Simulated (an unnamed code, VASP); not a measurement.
**GeSe2 in two plane-wave programs**

Aim: how closely do two programs agree when they are given the same cell, functional and k mesh? The cell is generated by rule, not measured, and may not be a known phase. Of the first pair: The two relaxations start from unlike cells of this crystal (the structure described is the unnamed code's start), so only their ends are compared.

Method: plane waves, with VASP 6.6.1 beside it; PBE, in the unnamed code.

## 1. The starting structure

It takes space group Fm-3m (No. 225, cubic). The conventional cell has a = 5.971 Å, b = 5.971 Å, c = 5.971 Å, α = 90.00°, β = 90.00°, γ = 90.00°. Ge has 8 Se at 2.59 Å nearest. Nearest to Se lie 4 Ge at 2.59 Å. Farther neighbours and most contacts between anions are not listed.

## 2. VASP: relaxation of cell and atoms, PBE, pair 1

The relaxed volume is the usual yardstick between codes: in a stiff, nearly cubic crystal its relative difference is about their pressure difference at one cell divided by the bulk modulus.

Lines of VASP's logs that name or quote its potential files are left out.

Contents of INCAR:

```
SYSTEM = GeSe2
PREC = Accurate
ENCUT = 500
EDIFF = 1E-07
NELM = 120
ISMEAR = 0
SIGMA = 0.1
LREAL = .FALSE.
ALGO = Normal
GGA = PE
NBANDS = 19
LORBIT = 11
LWAVE = .FALSE.
LCHARG = .FALSE.
ISIF = 3
IBRION = 2
NSW = 80
EDIFFG = -0.005
LASPH = .TRUE.
GGA_COMPAT = .FALSE.
NELMIN = 4
KPAR = 2
```

Contents of POSCAR:

```
GeSe2
1.0
    0.0000000000      3.2951961803      3.2951961803
    3.2951961803      0.0000000000      3.2951961803
    3.2951961803      3.2951961803      0.0000000000
Ge Se
1 2
Direct
    0.0000000000      0.0000000000      0.0000000000
    0.2500000000      0.2500000000      0.2500000000
    0.7500000000      0.7500000000      0.7500000000
```

Contents of KPOINTS:

```
Automatic mesh
0
Gamma
6 6 6
0 0 0
```

Potentials, in the order of the species: Ge_d and Se (PBE family, release 64).

Run with:

```bash
> mpirun -np 2 vasp_std
```

Numbers of over 12 decimals in the logs are rounded to 6 here.

The log of the run:

```text
[banner, memory and clock lines left out]
running    2 mpi-ranks, on    1 nodes
 distrk:  each k-point on    1 cores,    2 groups
 distr:  one band on    1 cores,    1 groups

 POSCAR found type information on POSCAR GeSe
 POSCAR found :  2 types and       3 ions
 LDA part: xc-table for (Slater+PW92), standard interpolation
 POSCAR, INCAR and KPOINTS ok, starting setup
 FFT: planning ... GRIDC
 FFT: planning ... GRID_SOFT
 FFT: planning ... GRID
 WAVECAR not read
 entering main loop
       N       E                     dE             d eps       ncg     rms          rms(c)
DAV:   1     0.183360108540E+03    0.18336E+03   -0.12421E+04   700   0.226E+03
DAV:   2     0.131110045358E+02   -0.17025E+03   -0.16578E+03   692   0.542E+02
DAV:   3    -0.987823728039E+01   -0.22989E+02   -0.22627E+02   683   0.119E+02
DAV:   4    -0.107602346941E+02   -0.88200E+00   -0.87900E+00   724   0.249E+01
DAV:   5    -0.107739635344E+02   -0.13729E-01   -0.13726E-01   704   0.361E+00    0.364E+00
DAV:   6    -0.107387893284E+02    0.35174E-01   -0.93722E-02   740   0.263E+00    0.223E+00
DAV:   7    -0.107384243836E+02    0.36494E-03   -0.28132E-02   730   0.934E-01    0.604E-01
DAV:   8    -0.107386644617E+02   -0.24008E-03   -0.39936E-03   752   0.658E-01    0.569E-02
DAV:   9    -0.107388016362E+02   -0.13717E-03   -0.34584E-04   687   0.222E-01    0.436E-02
DAV:  10    -0.107388519355E+02   -0.50299E-04   -0.82127E-05   659   0.546E-02    0.800E-03
DAV:  11    -0.107388546170E+02   -0.26815E-05   -0.10196E-05   770   0.440E-02    0.336E-03
DAV:  12    -0.107388553043E+02   -0.68729E-06   -0.20384E-06   653   0.785E-03    0.211E-03
DAV:  13    -0.107388553478E+02   -0.43518E-07   -0.26397E-07   560   0.531E-03
   1 F= -.10738855E+02 E0= -.10731559E+02  d E =-.107389E+02
 curvature:   0.00 expect dE= 0.000E+00 dE for cont linesearch  0.000E+00
 trial: gam= 0.00000 g(F)=  0.235E-47 g(S)=  0.102E-03 ort = 0.000E+00 (trialstep = 0.100E+01)
 search vector abs. value=  0.102E-03
 bond charge predicted
       N       E                     dE             d eps       ncg     rms          rms(c)
DAV:   1    -0.107397868720E+02   -0.93157E-03   -0.14624E-02   790   0.176E+00    0.174E-01
DAV:   2    -0.107391329956E+02    0.65388E-03   -0.91427E-04   796   0.459E-01    0.873E-02
DAV:   3    -0.107389112163E+02    0.22178E-03   -0.50006E-04   787   0.295E-01    0.173E-02
DAV:   4    -0.107389011801E+02    0.10036E-04   -0.22471E-05   793   0.660E-02    0.947E-03
DAV:   5    -0.107388987300E+02    0.24502E-05   -0.34441E-06   665   0.192E-02    0.271E-03
DAV:   6    -0.107388987558E+02   -0.25864E-07   -0.13031E-07   503   0.335E-03
   2 F= -.10738899E+02 E0= -.10731568E+02  d E =-.434081E-04
 trial-energy change:   -0.000043  1 .order   -0.000048   -0.000102    0.000005
 step:   0.9325(harm=  0.9503)  dis= 0.00000  next Energy=   -10.738899 (dE=-0.436E-04)
 reached required accuracy - stopping structural energy minimisation
```

From OUTCAR (step 2):

```text
ion  position               nearest neighbor table
   1  0.000  0.000  0.000-   3 2.85   3 2.85   3 2.85   2 2.85   3 2.85   2 2.85   2 2.85   2 2.85

  LATTYP: Found a face centered cubic cell.
 ALAT       =     6.5903923606

 Subroutine GETGRP returns: Found 48 space group operations
 (whereof 48 operations were pure point group operations)

The static configuration has the point symmetry O_h .

 Found     16 irreducible k-points:

   k-points           NKPTS =     16   k-points in BZ     NKDIM =     16   number of bands    NBANDS=     19

   dimension x,y,z NGX =    36 NGY =   36 NGZ =   36
   dimension x,y,z NGXF=    72 NGYF=   72 NGZF=   72

   ENCUT  =  500.0 eV  36.75 Ry    6.06 a.u.   8.50  8.50  8.50*2*pi/ulx,y,z

   NELECT =      26.0000    total number of electrons

 k-points in reciprocal lattice and weights: Automatic mesh
   0.00000000  0.00000000  0.00000000       0.005
   0.16666667  0.00000000  0.00000000       0.037
   0.33333333  0.00000000  0.00000000       0.037
   0.50000000  0.00000000  0.00000000       0.019
   0.16666667  0.16666667  0.00000000       0.028
   0.33333333  0.16666667  0.00000000       0.111
   0.50000000  0.16666667  0.00000000       0.111
  -0.33333333  0.16666667  0.00000000       0.111
  -0.16666667  0.16666667  0.00000000       0.056
[...]
-0.33333333  0.33333333  0.16666667       0.111
  -0.33333333  0.50000000  0.16666667       0.056

 average (electrostatic) potential at core
       1 -75.4855       2 -54.7136       3 -54.7136

 E-fermi :   3.7531

 k-point     1 :       0.0000    0.0000    0.0000
  band No.  band energies     occupation
    ...
     10       0.7887      2.00000
     11       0.7887      2.00000
     12       2.2793      2.00000
     13       2.2793      2.00000
     14       2.2793      2.00000
     15       5.7674      0.00000
     16       5.7674      0.00000
     17       5.7674      0.00000
     18       9.8631      0.00000
     19       9.8631      0.00000

 k-point     2 :       0.1667    0.0000    0.0000
  band No.  band energies     occupation
    ...
     10       0.6739      2.00000
     11       0.6740      2.00000
     12       2.1791      2.00000
     13       2.1791      2.00000
     14       3.4985      1.99968
     15       5.9595      0.00000
     16       6.0140      0.00000
     17       6.0140      0.00000
     18      10.6550      0.00000
     19      10.6550      0.00000

 k-point     3 :       0.3333    0.0000    0.0000
  band No.  band energies     occupation
    ...
      9       0.5265      2.00000
     10       0.5265      2.00000
     11       0.7958      2.00000
     12       1.8529      2.00000
     13       1.8529      2.00000
     14       4.2846      0.00000
     15       6.9080      0.00000
     16       6.9080      0.00000
     17       7.6942      0.00000
     18      11.3997      0.00000
    ...

  Total       -0.0024106     -0.0024106     -0.0024106      0.0000000      0.0000000      0.0000000
  in kB       -0.0538524     -0.0538524     -0.0538524      0.0000000      0.0000000      0.0000000
  external PRESSURE =      -0.0538524 kB  Pullay stress =       0.0000000 kB

  energy-cutoff  :      500.00
  volume of cell :       71.72
      direct lattice vectors                 reciprocal lattice vectors
    -0.000000000  3.297636519  3.297636519    -0.151623745  0.151623745  0.151623745
     3.297636519  0.000000000  3.297636519     0.151623745 -0.151623745  0.151623745
     3.297636519  3.297636519 -0.000000000     0.151623745  0.151623745 -0.151623745

 POSITION                                       TOTAL-FORCE (eV/Angst)
 -----------------------------------------------------------------------------------
      3.29764      0.00000      3.29764         0.000000      0.000000      0.000000
      1.64882      1.64882      1.64882         0.000000      0.000000      0.000000
      4.94645      4.94645      4.94645        -0.000000     -0.000000     -0.000000
 -----------------------------------------------------------------------------------
    total drift:                                0.000000      0.000000      0.000000

  FREE ENERGIE OF THE ION-ELECTRON SYSTEM (eV)
  ---------------------------------------------------
  free  energy   TOTEN  =       -10.7388987558 eV

  energy  without entropy=      -10.7242371965  energy(sigma->0) =      -10.73156798

 reached required accuracy - stopping structural energy minimisation

 total charge
# of ion       s       p       d       tot
------------------------------------------
    1        1.326   0.714  10.035  12.075
    2        1.510   2.152   0.032   3.695
    3        1.510   2.152   0.032   3.695
--------------------------------------------------
tot          4.347   5.019  10.098  19.465

[... 3 further parts left out ...]
```

CONTCAR:

```
GeSe2
   1.00000000000000
    -0.0000000000000000    3.2976365185119301    3.2976365185119301
     3.2976365185119301    0.0000000000000000    3.2976365185119301
     3.2976365185119301    3.2976365185119301   -0.0000000000000000
  Ge              Se
     1     2
Direct
     0.0000000000000000    1.0000000000000000    0.0000000000000000
     0.2500000000000000    0.2500000000000000    0.2500000000000000
     0.7500000000000000    0.7500000000000000    0.7500000000000000
```

## 3. The unnamed code: relaxation of cell and atoms, PBE, pair 1

The unnamed code runs on its PAW soft_1 files.

Its own start cell and the same functional, mesh and smearing now go to the unnamed code, which takes its cutoff from its data sets.

Contents of input.yaml:

```yaml
crystal:
  lattice:
    - [0.0, 2.98525, 2.98525]
    - [2.98525, 0.0, 2.98525]
    - [2.98525, 2.98525, 0.0]
  atoms:
    - { symbol: Ge, position: [0.0, 0.0, 0.0] }
    - { symbol: Se, position: [0.25, 0.25, 0.25] }
    - { symbol: Se, position: [0.75, 0.75, 0.75] }
kpoints:
  mp_grid: { grid: [6, 6, 6] }
hamiltonian:
  xc: pbe
  pseudopotentials: { kind: paw, paw: { folder: soft_1 } }
scf:
  occupations: { method: gaussian, width: 0.1 }
output:
  forces: true
  stress: true
  eigenvalues: true
relax:
  adjacent_minimum: "off"
  f_tol: 0.05
  max_steps: 80
  cell: { stress_tol: 0.5 }
```

Run with:

```bash
> dft run input.yaml --threads 4 --pin off --max-ram 10240MiB --backend cpu --events-out ev --progress --plain --runs-dir out
```

The log of the run:

```text
The last accepted step is kept in <dir> (removed where the run ends without a failure and the disk answers)
Engine: dft, aarch64-unknown-linux-gnu
Pseudopotentials: kind: paw
Pseudopotential: Ge, paw, valence charge 14, recommended cutoff 420 eV (normal), soft_1/Ge.paw
Pseudopotential: Se, paw, valence charge 16, recommended cutoff 420 eV (normal), soft_1/Se.paw
Functional definition: PBE
  parameter kappa = 0.804
  parameter beta = 0.066725
  exchange = pbe_x(kappa = kappa, mu = beta*pi^2/3)
  correlation = pbe_c(beta = beta)
Crystal: 3 atoms, lattice volume = 53.207 Å³
Basis set: ecut = 420 eV, 1037 PW (Γ), exchange–correlation on 60×60×60 points (8 copies of the dense FFT grid, shifted against one another)
Bands: 28, of which v1, the nominal top of the filled ones, is band 23 counted from 1 (22 counted from 0)
Symmetry: 48 space group operations
Space group: Fm-3m (ITA 225), of the structure as read, at distance tolerance 3.8e-5 Å
k-points: 16 of 216
Non-local potential: Ge, projectors of the file, l = 0: 2, l = 1: 2, l = 2: 3, l = 3: 1
Non-local potential: Se, projectors of the file, l = 0: 2, l = 1: 2, l = 2: 3, l = 3: 1
PAW form: soft (Blöchl's): semilocal exchange-correlation on the pseudo side does not see the compensation charge
PAW one-centre angular grid: Ge, 590 points (default); XC on 64 Gauss nodes
PAW one-centre angular grid: Se, 590 points (default); XC on 64 Gauss nodes
Initial density: superposition of atomic densities (chi_scale 0.1, normalization cell, long waves kept (reshape's long-wave potential 0.00 eV rms))
Initial wavefunctions: pseudopotential atomic-orbital guess
Functional: x = pbe(κ = 0.804, μ = 0.219515), c = pbe(β = 0.066725)
SCF iter   1: F=—  HF=-15231.504526 eV  |F-HF|=—  |Δ(HF+E_count)|=         —  Δρ=3.76e-2  dr2=1.09e0  ethr=3.10e-3  ⟨swp⟩=5.4  Hψ=1752  notcnv=0
preconditioner: auto → LDOS  [metal: Δε(μ)=0.069 eV  Ē_g=10.839 eV  σ=0.100 eV  W_gap=0.36  n_scr=14 (ndim 8)  ℏωp=20.4 eV  f_vac=0.021  D(μ)=2.50/eV (n_scr^D=14)  β→1.0]
SCF iter   2: F=—  HF=-15231.121911 eV  |F-HF|=—  |Δ(HF+E_count)|=   3.83e-1  Δρ=1.23e-2  dr2=3.87e-2  ethr=2.36e-3  ⟨swp⟩=3.0  Hψ=898  notcnv=0  defer=11
SCF iter   3: F=—  HF=-15231.120518 eV  |F-HF|=—  |Δ(HF+E_count)|=   1.39e-3  Δρ=5.19e-3  dr2=2.09e-2  ethr=8.41e-5  ⟨swp⟩=2.0  Hψ=714  notcnv=0  defer=11
SCF iter   4: F=—  HF=-15231.101284 eV  |F-HF|=—  |Δ(HF+E_count)|=   1.92e-2  Δρ=2.61e-3  dr2=5.47e-3  ethr=4.55e-5  ⟨swp⟩=2.0  Hψ=658  notcnv=0  defer=11
SCF iter   5: F=—  HF=-15231.096360 eV  |F-HF|=—  |Δ(HF+E_count)|=   4.92e-3  Δρ=6.06e-4  dr2=2.91e-4  ethr=1.19e-5  ⟨swp⟩=2.0  Hψ=643  notcnv=0  defer=11
SCF iter   6: F=—  HF=-15231.096104 eV  |F-HF|=—  |Δ(HF+E_count)|=   2.56e-4  Δρ=7.23e-5  dr2=3.19e-6  ethr=6.32e-7  ⟨swp⟩=2.0  Hψ=677  notcnv=0  defer=11
SCF iter   7: F=—  HF=-15231.096096 eV  |F-HF|=—  |Δ(HF+E_count)|=   8.01e-6  Δρ=2.13e-5  dr2=1.65e-7  ethr=6.94e-9  ⟨swp⟩=2.0  Hψ=809  notcnv=0  defer=11
SCF iter   8: F=-15231.096096 eV  HF=-15231.096096 eV  |F-HF|=6.05e-9  |Δ(HF+E_count)|=   9.89e-8  Δρ=3.43e-6  dr2=9.49e-9  ethr=2.17e-10  ⟨swp⟩=7.7  Hψ=2062  notcnv=0
SCF 1 converged in 8 iterations: F = -15231.096096 eV  dr2 = 9.49e-9
  greatest PAW one-centre occupation: 1.000 electrons in one spin orbital (limit 2), on the Se atom at site 2 (counted from 0), in its partial waves of l = 2
relax step   1: F+E_penalty+E_count = -15231.09609611 eV  Δ(F+E_penalty+E_count) = +0.000e0 eV  max|allowed force component| = 6.553e-18 eV/Å  Δτ_max = 0.0000 Å  P = +29.175 GPa  Ω = 53.207 Å³  (8 SCF iters, dr2 threshold 1.00e-7 eV, accepted)
[...]
relax step   3: F+E_penalty+E_count = -15232.34199943 eV  Δ(F+E_penalty+E_count) = -2.714e-1 eV  max|allowed force component| = 2.159e-17 eV/Å  Δτ_max = 0.0000 Å  P = +3.158 GPa  Ω = 67.768 Å³  energy of the carried Pulay correction = -3.390e-3 eV  (6 SCF iters, dr2 threshold 3.00e-7 eV, accepted)
[...]
relax step   4: F+E_penalty+E_count = -15232.37524576 eV  Δ(F+E_penalty+E_count) = -3.325e-2 eV  max|allowed force component| = 2.467e-17 eV/Å  Δτ_max = 0.0000 Å  P = -0.180 GPa  Ω = 71.611 Å³  energy of the carried Pulay correction = -4.155e-3 eV  (6 SCF iters, dr2 threshold 3.00e-7 eV, accepted)
[...]
relax step   5: F+E_penalty+E_count = -15232.38470720 eV  Δ(F+E_penalty+E_count) = -9.461e-3 eV  max|allowed force component| = 2.159e-17 eV/Å  Δτ_max = 0.0000 Å  P = +0.042 GPa  Ω = 71.611 Å³  stress off target by 4.19e-2 GPa  SCF on the basis re-selected at this cell (its energy is not comparable with the rows above)  (7 SCF iters)
basis re-selected at this cell: Δ(F+E_penalty+E_count) = -9.461e-3 eV, ΔP = +0.222 GPa vs the last step (what re-selecting the basis moved, of the pressure what is left beyond the Pulay correction that the steps carried, after the strain that the cell walked since its last selection, with what the two solves' SCF thresholds leave and, on support functions, any second-order correction that the steps lacked; it is no measure of the basis error at this ecutwfc). The dense FFT grid was sized anew with the basis: this SCF ran on 32×32×32 points, the steps before it on 30×30×30, so part of this shift can come from that change (see relax.cell in the input reference). [rest of the remark cut]
SCF converged after 7 iterations
Free energy (F): -15232.384707 eV
Harris-Foulkes:  -15232.384707 eV  (|F-HF|=1.06e-10)
Internal energy: -15232.370070 eV  (E = F + TS)
E sigma→0 (E₀):  -15232.377389 eV
Entropy (-TS):   -0.014637 eV (-4.879 meV/atom)
Fermi energy:    7.824202 eV
--- Per-component energies (eV) ---
  E_band       = -929.885736
  E_kinetic    = 309.309828
  E_local      = -7355.159048  (includes V_loc(G=0)·N_el)
  E_nonlocal   = -494.852343
  E_hartree    = 3756.232013
  E_xc         = -240.634132
  E_vxc        = -243.891692  (∫ρ·V_xc dr)
  E_paw        = -6267.662203  (= ΣΔE_a)
  E_vpaw       = -657.755856  (= ΣTr[D̂ρ^β])
  E_aug_tail   = -0.000724  (compensation charges beyond the density's cutoff)
  E_ewald      = -4939.603462
  E_smearing   = -0.014637  (= −TS)
  E_closure    = 0.000000  (closes the sum)
  Σ components = -15232.384707   (vs F -15232.384707, Δ=0.00e0)
--- Forces (eV/Å), atoms counted from 1 ---
  atom   1  Ge    -0.00000000     0.00000000    -0.00000000
  atom   2  Se    -0.00000000    -0.00000000    -0.00000000
  atom   3  Se     0.00000000     0.00000000     0.00000000
  max |Σ_I F_I| component: 4.63e-18 eV/Å
--- Stress (GPa, compression-positive) ---
        0.041891      -0.000000      -0.000000
       -0.000000       0.041891      -0.000000
       -0.000000      -0.000000       0.041891
  P = ⅓ Tr σ = 0.0419 GPa (0.419 kbar)
--- Band table (eV; the first three rows and the last of 16) ---
  k-point 0: bands = [... 19 lower, 4.8546, 4.8546, 6.3480, 6.3480, 6.3480, 9.8398, 9.8398, 9.8398, ... 1 higher]
  k-point 1: bands = [... 19 lower, 4.7398, 4.7398, 6.2475, 6.2475, 7.5705, 10.0328, 10.0867, 10.0867, ... 1 higher]
  k-point 2: bands = [... 19 lower, 4.5923, 4.8636, 5.9204, 5.9204, 8.3590, 10.9827, 10.9827, 11.7723, ... 1 higher]
  k-point 15: bands = [... 19 lower, 3.9463, 6.2493, 6.7166, 8.4579, 8.8470, 11.3322, 11.6241, 12.5107, ... 1 higher]
--- Relaxed structure (4 steps of the walk, 4 accepted, 1 SCFs on fresh bases) ---
  F+E_penalty+E_count = -15232.38470720 eV   max|allowed force component| = 2.159e-17 eV/Å   (the final SCF, on the basis selected at the relaxed cell)
  cell:  # Å, volume = 71.6114 Å³
    - [0, 3.295976, 3.295976]
    - [3.295976, 0, 3.295976]
    - [3.295976, 3.295976, 0]
  atoms:
    - { symbol: Ge, position: [0, 0, 0] }
    - { symbol: Se, position: [0.250000, 0.250000, 0.250000] }
    - { symbol: Se, position: [0.750000, 0.750000, 0.750000] }
```

It took 2.9 s on 4 threads of Arm Neoverse V2, shared host; peak memory 0.33 GiB.

Reading the cycles: dr2 is the Hartree energy of the density residual (eV), the measure of convergence; HF is the Harris–Foulkes estimate of the energy, which meets the free energy F at convergence.

## 4. Differences

Known differences besides the potentials themselves: the data sets hold 46 valence electrons in the unnamed code (on its PAW soft_1 files) and 26 in VASP; the cutoff is 420 eV in the unnamed code and 500 eV in VASP; the unnamed code adds a Pulay correction to the stress that steers its cell, VASP none. Total energies have different zeros and are not compared.

The two programs side by side:

```
                                         quantity  unnamed  VASP  difference
                                      volume (Å³)   71.61  71.72     -0.15 %
edge a after relaxation, in the typed setting (Å)   4.661  4.664     -0.05 %
```

## 5. The unnamed code: relaxation of cell and atoms, PBE, pair 2

The relaxed volume is the usual yardstick between codes: in a stiff, nearly cubic crystal its relative difference is about their pressure difference at one cell divided by the bulk modulus. Its start cell is another than that of the pair before, and may be another structure of the material.

The cell is taken from a series of runs on this material, whose earlier steps may have relaxed, scaled, displaced or heated it; both programs get it as it stands.

Contents of input.yaml:

```yaml
crystal:
  lattice:
    - [0.0, 3.295976299, 3.295976299]
    - [3.295976299, 0.0, 3.295976299]
    - [3.295976299, 3.295976299, 0.0]
  atoms:
    - { symbol: Ge, position: [0.0, 0.0, 0.0] }
    - { symbol: Se, position: [0.25, 0.25, 0.25] }
    - { symbol: Se, position: [0.75, 0.75, 0.75] }
kpoints:
  mp_grid: { grid: [12, 12, 12] }
hamiltonian:
  xc: pbe
  pseudopotentials: { kind: paw, paw: { folder: soft_1 } }
scf:
  occupations: { method: gaussian, width: 0.1 }
output:
  forces: true
  stress: true
  eigenvalues: true
  write_density: true
  write_potential: true
  elf: true
  volumetric_format: npy
relax:
  adjacent_minimum: "off"
  f_tol: 0.005
  max_steps: 80
  cell: { stress_tol: 0.05 }
```

The log of the run:

```text
[...]
Crystal: 3 atoms, lattice volume = 71.611 Å³
Basis set: ecut = 420 eV, 1411 PW (Γ), exchange–correlation on 64×64×64 points (8 copies of the dense FFT grid, shifted against one another)
Bands: 28, of which v1, the nominal top of the filled ones, is band 23 counted from 1 (22 counted from 0)
Symmetry: 48 space group operations
[...]
k-points: 72 of 1728
[...]
k-point 71: bands = [... 19 lower, 4.9367, 4.9367, 6.9250, 8.4788, 8.6623, 10.8596, 12.0736, 12.0736, ... 1 higher]
--- Relaxed structure (2 steps of the walk, 2 accepted, 1 SCFs on fresh bases) ---
[...]
cell:  # Å, volume = 71.9734 Å³
    - [0, 3.301520, 3.301520]
    - [3.301520, 0, 3.301520]
    - [3.301520, 3.301520, 0]
  atoms:
    - { symbol: Ge, position: [0, 0, 0] }
    - { symbol: Se, position: [0.25, 0.25, 0.25] }
    - { symbol: Se, position: [0.750000, 0.750000, 0.750000] }
[key lines of the parts left out:]
SCF converged after 5 iterations
Free energy (F): -15232.376247 eV
Fermi energy:    7.742812 eV
P = ⅓ Tr σ = -0.0488 GPa (-0.488 kbar)
```

It took 7 s on 4 threads of Arm Neoverse V2, shared host; peak memory 0.44 GiB.

(Part 1 of 2 ends here.)

[Lines on the potential files, build, host, timing and source positions are cut from VASP's logs without a mark.]

[Logs are printed without paths, hosts, clocks, repeated set-up lines and the standing remarks that a program may print on its own settings, such as how far it seeks lower states.]

[Hosts, paths, dates, database ids (printed as entryN), source tags and the programs' standing remarks are cut or masked in the printed files.]

[VASP runs that did not converge can be left out without a line of their own.]
